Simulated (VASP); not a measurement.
# NdC2 (P1) in VASP: single point with PBE

Aim: the single point of NdC2 with PBE.

Program: VASP 6.6.1. These are calculated values, not measurements. Logs are shortened: lines on timing, memory, paths and dates and some standing lists are left out, and cuts for length are marked.

### Step 1. The cell of the first run

The typed cell holds 3 atoms: a = 4.116 Å, b = 3.951 Å, c = 3.992 Å, α = 63.26°, β = 56.77°, γ = 58.47°.

### Step 2. Single point, PBE, collinear spin, ferromagnetic start

The input, INCAR:

```
PREC = Accurate
ENCUT = 600
EDIFF = 1E-6
ISMEAR = -1
SIGMA = 0.1
LREAL = F
LASPH = T
NELM = 200
ALGO = Normal
ISIF = 2
LWAVE = F
LCHARG = F
ISPIN = 2
MAGMOM = 4 0 0
LORBIT = 11
LMAXMIX = 6
GGA = PE
NBANDS = 22
GGA_COMPAT = F
```

The input, KPOINTS:

```
Automatic mesh
0
Gamma
  2 2 2
  0.5 0.5 0.5
```

The input, POSCAR:

```
NdC2
1.0
   -2.9525410000      0.0515440000      2.8668690000
    0.0000160000      2.6636640000      2.9184290000
   -2.9881590000      2.6477220000      0.0159260000
Nd C
1 2
Direct
    0.5238320000      0.0987080000      0.6680550000
    0.9406700000      0.5254050000      1.1007850000
    1.0694710000      0.6740080000      1.2515670000
```

Potentials or basis: VASP PAW PBE potentials, release 64 (Nd, C).

Command:

```
> cat potpaw_PBE.64/Nd/POTCAR potpaw_PBE.64/C/POTCAR > POTCAR
> mpirun -np 1 vasp_std > vasp.out
```

OUTCAR:

```text
PREC = Accurate
   ENCUT = 600
   EDIFF = 1E-6
   ISMEAR = -1
   LREAL = F
   LASPH = T
   NELM = 200
   ISIF = 2
   ISPIN = 2
   LORBIT = 11
   GGA = PE

 ion  position               nearest neighbor table
   1  0.524  0.099  0.668-   3 2.26   2 2.33   2 2.50   2 2.59   3 2.59   3 2.64
   2  0.941  0.525  0.101-   3 1.41   1 2.33   1 2.50   1 2.59
   3  0.069  0.674  0.252-   2 1.41   1 2.26   1 2.59   1 2.64

  LATTYP: Found a triclinic cell.
 ALAT       =     3.9512445803
 B/A-ratio  =     1.4602681781
 C/A-ratio  =     1.0104323529
 COS(alpha) =     0.0071230636
 COS(beta)  =     0.4500145586
 COS(gamma) =     0.7464303117

  Lattice vectors:

 A1 = (  -0.0000160000,  -2.6636640000,  -2.9184290000)
 A2 = (  -0.0356340000,  -0.0674860000,  -5.7693720000)
 A3 = (   2.9881590000,  -2.6477220000,  -0.0159260000)

Analysis of symmetry for initial positions (statically):
=====================================================================
 Subroutine PRICEL returns:
 Original cell was already a primitive cell.

 Routine SETGRP: Setting up the symmetry group for a
 triclinic supercell.

 Subroutine GETGRP returns: Found  1 space group operations
 (whereof  1 operations were pure point group operations)
 out of a pool of  2 trial point group operations.

The static configuration has the point symmetry C_1 .

Analysis of symmetry for dynamics (positions and initial velocities):
=====================================================================
 Subroutine PRICEL returns:
 Original cell was already a primitive cell.

 Routine SETGRP: Setting up the symmetry group for a
 triclinic supercell.

 Subroutine GETGRP returns: Found  1 space group operations
 (whereof  1 operations were pure point group operations)
 out of a pool of  2 trial point group operations.

The dynamic configuration has the point symmetry C_1 .

Analysis of structural, dynamic, and magnetic symmetry:
=====================================================================
 Subroutine PRICEL returns:
 Original cell was already a primitive cell.

 Routine SETGRP: Setting up the symmetry group for a
 triclinic supercell.

 Subroutine GETGRP returns: Found  1 space group operations
 (whereof  1 operations were pure point group operations)
 out of a pool of  2 trial point group operations.

The overall configuration has the point symmetry C_1 .

 Subroutine INISYM returns: Found  1 space group operations
 (whereof  1 operations are pure point group operations),
 and found     1 'primitive' translations

----------------------------------------------------------------------------------------

                                     Primitive cell

  volume of cell :      45.0589

  direct lattice vectors                    reciprocal lattice vectors
    -2.952541000  0.051544000  2.866869000    -0.170549316 -0.193540615  0.176646373
     0.000016000  2.663664000  2.918429000     0.168442831  0.189077749  0.170077022
    -2.988159000  2.647722000  0.015926000    -0.166136895  0.191234678 -0.174539888

  length of vectors
     4.115712940  3.951244580  3.992465358     0.312648332  0.305040285  0.307630204

  position of ions in fractional coordinates (direct lattice)
     0.523832000  0.098708000  0.668055000
     0.940670000  0.525405000  0.100785000
     0.069471000  0.674008000  0.251567000

  ion indices of the primitive-cell ions
   primitive index   ion index
                 1           1
                 2           2
                 3           3

----------------------------------------------------------------------------------------

 KPOINTS: Automatic mesh

Automatic generation of k-mesh.
 Grid dimensions read from file:
 generate k-points for:    2    2    2

 Generating k-lattice:

  Cartesian coordinates                     Fractional coordinates (reciprocal lattice)
    -0.085274658 -0.096770307  0.088323186     0.500000000  0.000000000  0.000000000
     0.084221416  0.094538874  0.085038511     0.000000000  0.500000000 -0.000000000
    -0.083068447  0.095617339 -0.087269944    -0.000000000 -0.000000000  0.500000000

  Length of vectors
     0.156324166  0.152520143  0.153815102

  Shift w.r.t. Gamma in fractional coordinates (k-lattice)
     0.500000000  0.500000000  0.500000000

 Subroutine IBZKPT returns following result:
 ===========================================

 Found      4 irreducible k-points:

 Following reciprocal coordinates:
            Coordinates               Weight
  0.250000  0.250000  0.250000      2.000000
 -0.250000  0.250000  0.250000      2.000000
  0.250000 -0.250000  0.250000      2.000000
 -0.250000 -0.250000  0.250000      2.000000
   k-points           NKPTS =      4   k-points in BZ     NKDIM =      4   number of bands    NBANDS=     22
   number of dos      NEDOS =    301   number of ions     NIONS =      3
   total plane-waves  NPLWV =  36864
   dimension x,y,z NGX =    36 NGY =   32 NGZ =   32
   dimension x,y,z NGXF=    72 NGYF=   64 NGZF=   64
   ions per type =               1   2
   NGX,Y,Z   is equivalent  to a cutoff of  14.54, 13.46, 13.32 a.u.
   NGXF,Y,Z  is equivalent  to a cutoff of  29.08, 26.93, 26.65 a.u.
 SYSTEM =  unknown system
   PREC   = accura    normal or accurate (medium, high low for compatibility)
   ISTART =      0    job   : 0-new  1-cont  2-samecut
   ICHARG =      2    charge: 1-file 2-atom 10-const
   ISPIN  =      2    spin polarized calculation?
   LNONCOLLINEAR =      F non collinear calculations
   LSORBIT =      F    spin-orbit coupling
   LASPH  =      T    aspherical Exc in radial PAW
   ENCUT  =  600.0 eV  44.10 Ry    6.64 a.u.   8.22  7.89  7.97*2*pi/ulx,y,z
   NELM   =    200;   NELMIN=  2; NELMDL= -5     # of ELM steps
   EDIFF  = 0.1E-05   stopping-criterion for ELM
   LREAL  =      F    real-space projection
   EDIFFG = 0.1E-04   stopping-criterion for IOM
   NSW    =      0    number of steps for IOM
   IBRION =     -1    ionic relax: 0-MD 1-quasi-New 2-CG
   NFREE  =      0    steps in history (QN), initial steepest desc. (CG)
   ISIF   =      2    stress and relaxation
   ISYM   =      2    0-nonsym 1-usesym 2-fastsym
   POTIM  = 0.5000    time-step for ionic-motion
   TEBEG  =    0.0;   TEEND  =   0.0 temperature during run
   PSTRESS=    0.0 pullay stress
   NELECT =      22.0000    total number of electrons
   NUPDOWN=      -1.0000    fix difference up-down
   EMIN   =  10.00;   EMAX   =-10.00  energy-range for DOS
   EFERMI =   0.00;   METHOD = LEGACY
   ISMEAR =    -1;   SIGMA  =   0.10  broadening in eV -4-tet -1-fermi 0-gaus
   EFERMI_NEDOS =   21; number of points for ismear=-14 and -15
   IALGO  =     38    algorithm
   IMIX   =      4    mixing-type and parameters
     AMIX     =   0.40;   BMIX     =  1.00
     AMIX_MAG =   1.60;   BMIX_MAG =  1.00
  volume/ion in A,a.u.               =      15.02       101.36
  Fermi-wavevector in a.u.,A,eV,Ry     =   1.289107  2.436058 22.610103  1.661796
  Thomas-Fermi vector in A             =   2.421020
   LORBIT       =     11    0 simple, 1 ext, 2 COOP (PROOUT), +10 PAW based schemes
   GGA     = PE    functional components
   LHFCALC =     F    Hartree Fock is set to
   AEXX    =    0.0000 exact exchange contribution
   IVDW    =     0    specifies the selected vdW correction
   LEPSILON=     F    determine dielectric tensor
   LRPA    =     F    only Hartree local field effects (RPA)
 spin polarized calculation
  energy-cutoff  :      600.00
  volume of cell :       45.06
 maximum number of plane-waves:      1510
 NGX is ok and might be reduce to    36
   NGX = 17   NGY = 15   NGZ = 15

 number of electron      22.0000000 magnetization       0.0018511

 number of electron      22.0000000 magnetization      -0.0064005

 Free energy of the ion-electron system (eV)
  ---------------------------------------------------
  ext. energy  EPLUGINS =         0.00000000
  ---------------------------------------------------
  free energy    TOTEN  =       -22.83789595 eV

  energy without entropy =      -22.62112418  energy(sigma->0) =      -22.72951007

 E-fermi :   5.7158     XC(G=0): -10.7892

 val. band max:        5.6190023652   @ k =  -0.2500   0.2500   0.2500
 cond. band min:       5.7600154426   @ k =  -0.2500  -0.2500   0.2500
 fundamental gap:      0.1410130774
 Fermi energy:         5.7157868931

 spin component 1

 k-point     1 :       0.2500    0.2500    0.2500
  band No.  band energies     occupation
      1     -30.9855      1.00000
      2     -12.9362      1.00000
      3     -12.1218      1.00000
      4     -12.0961      1.00000
      5      -8.0183      1.00000
      6      -1.5180      1.00000
[... 14 lines left out ...]
     21       9.7791      0.00000
     22      13.2918      0.00000
[... 51 lines left out ...]
 k-point     4 :      -0.2500   -0.2500    0.2500
  band No.  band energies     occupation
      1     -30.9395      1.00000
      2     -13.1530      1.00000
      3     -12.5687      1.00000
      4     -12.2092      1.00000
      5      -7.8888      1.00000
      6      -0.7370      1.00000
[... 14 lines left out ...]
     21      10.6062      0.00000
     22      13.1592      0.00000
 Fermi energy:         5.7157868931

 spin component 2

 k-point     1 :       0.2500    0.2500    0.2500
  band No.  band energies     occupation
      1     -30.9293      1.00000
      2     -12.6696      1.00000
      3     -12.3195      1.00000
      4     -12.1539      1.00000
      5      -8.0247      1.00000
      6      -1.5820      1.00000
[... 14 lines left out ...]
     21       9.7175      0.00000
     22      13.3089      0.00000
[... 52 lines left out ...]
  band No.  band energies     occupation
      1     -30.8820      1.00000
      2     -13.2117      1.00000
      3     -12.3797      1.00000
      4     -12.2984      1.00000
      5      -7.9316      1.00000
      6      -0.8115      1.00000
[... 14 lines left out ...]
     21      10.5423      0.00000
     22      13.0754      0.00000

------------------------ aborting loop because EDIFF is reached ----------------------------------------

  FORCE on cell =-STRESS in cart. coord.  units (eV):
  Direction    XX          YY          ZZ          XY          YZ          ZX
  --------------------------------------------------------------------------------------
  -------------------------------------------------------------------------------------
  Total       -1.2245506      3.3405732     -0.6979472      1.0964784     -1.2906685     -0.1046288
  in kB      -43.5418196    118.7820580    -24.8171803     38.9879087    -45.8927991     -3.7203262
  external PRESSURE =      16.8076860 kB  Pullay stress =       0.0000000 kB

 VOLUME and BASIS-vectors are now :
 -----------------------------------------------------------------------------
  energy-cutoff  :      600.00
  volume of cell :       45.06
      direct lattice vectors                 reciprocal lattice vectors
    -2.952541000  0.051544000  2.866869000    -0.170549316 -0.193540615  0.176646373
     0.000016000  2.663664000  2.918429000     0.168442831  0.189077749  0.170077022
    -2.988159000  2.647722000  0.015926000    -0.166136895  0.191234678 -0.174539888

 POSITION                                       TOTAL-FORCE (eV/Angst)
 -----------------------------------------------------------------------------------
     -3.54289      2.05875      1.80047         0.077256      0.307734     -0.179397
     -3.07852      1.71484      4.23174        -1.839413      3.290160      2.133131
     -0.95683      2.46499      2.17022         1.762156     -3.597894     -1.953734
 -----------------------------------------------------------------------------------
    total drift:                                0.000043     -0.000090     -0.000240

  FREE ENERGIE OF THE ION-ELECTRON SYSTEM (eV)
  ---------------------------------------------------
  free  energy   TOTEN  =       -22.8378959516 eV

  energy  without entropy=      -22.6211241808  energy(sigma->0) =      -22.72951007

 total charge

# of ion       s       p       d       f       tot
--------------------------------------------------
    1        1.976   5.369   0.599   3.207  11.151
    2        0.927   1.488   0.000   0.000   2.415
    3        0.927   1.489   0.000   0.000   2.416
--------------------------------------------------
tot          3.830   8.346   0.599   3.207  15.981

 magnetization (x)

# of ion       s       p       d       f       tot
--------------------------------------------------
    1       -0.001  -0.013  -0.031   0.200   0.155
    2       -0.002  -0.028   0.000   0.000  -0.030
    3       -0.002  -0.028   0.000   0.000  -0.030
--------------------------------------------------
tot         -0.005  -0.069  -0.031   0.200   0.095
```

Wall time 2.1 min (1 thread of Intel Xeon 8481C, shared host); peak memory 0.22 GiB.

What came out:

```
Free energy                                           : -22.8379 eV
Pressure                                              : 1.7 GPa
Largest force                                         : 4.457 eV/Å
Band gap on the k mesh                                : zero (filled and empty bands overlap)
Net moment                                            : -0.01 μB per cell
Site moments                                          : Nd +0.15; C -0.03 μB
Valence electrons inside the program's atomic spheres : Nd 11.15; C 2.42
```

Forces on the atoms (eV/Å):
```
Nd   0.077  0.308 -0.179
C   -1.839  3.290  2.133
C    1.762 -3.598 -1.954
```

Stress tensor (GPa, compression positive):
```
-4.35  3.90 -0.37
 3.90 11.88 -4.59
-0.37 -4.59 -2.48
```

Levels at points of the mesh, in eV from the Fermi level:
Spin up:
```tsv
k point	band 7	band 8	band 9	band 10	band 11	band 12	band 13	band 14	band 15	band 16
(0.25, 0.25, 0.25)	-4.46	-4.17	-2.94	-0.57	-0.29	0.10	0.45	0.71	1.05	1.11
```
Spin down:
| k point | band 8 | band 9 | band 10 | band 11 | band 12 | band 13 | band 14 | band 15 |
| --- | --- | --- | --- | --- | --- | --- | --- | --- |
| (0.25, 0.25, 0.25) | -4.31 | -2.95 | -0.48 | 0.06 | 0.18 | 0.46 | 0.52 | 0.82 |

Caveat: the k points lie up to 0.98 Å⁻¹ apart, too coarse for converged energies, forces and pressures; the magnetic or orbital state may not be the lowest; spin-orbit coupling is left out, which moves the levels of the heavy elements; semilocal functionals describe open f shells poorly, which spoils levels, moments and volumes; forces of over 1 eV/Å act on the atoms, so gaps and moduli don't describe the material at rest. The state reached can hang on the start; a lower one may exist.

The gap in the log of VASP goes by the Fermi energy; the results here count the filled bands.